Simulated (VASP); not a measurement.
Method: PBEsol GGA, VASP's PBE PAW potentials (set 64) (plane waves; VASP 6.6.1).

Gaps are without spin-orbit coupling.

- volume per atom = 22.02 Å^3/atom
- band gap (over mesh and band path) = 0.94 eV
- smallest direct gap (over mesh and band path) = 1.82 eV

### Question
Which relaxed crystal gives these values?
(A) Na2S, Fm-3m (225)
(B) SnO2, Pbcn (60)
(C) TlI, Pm-3m (221)
(D) HfS2, P-3m1 (164)

### Answer
D, HfS2, P-3m1 (164)
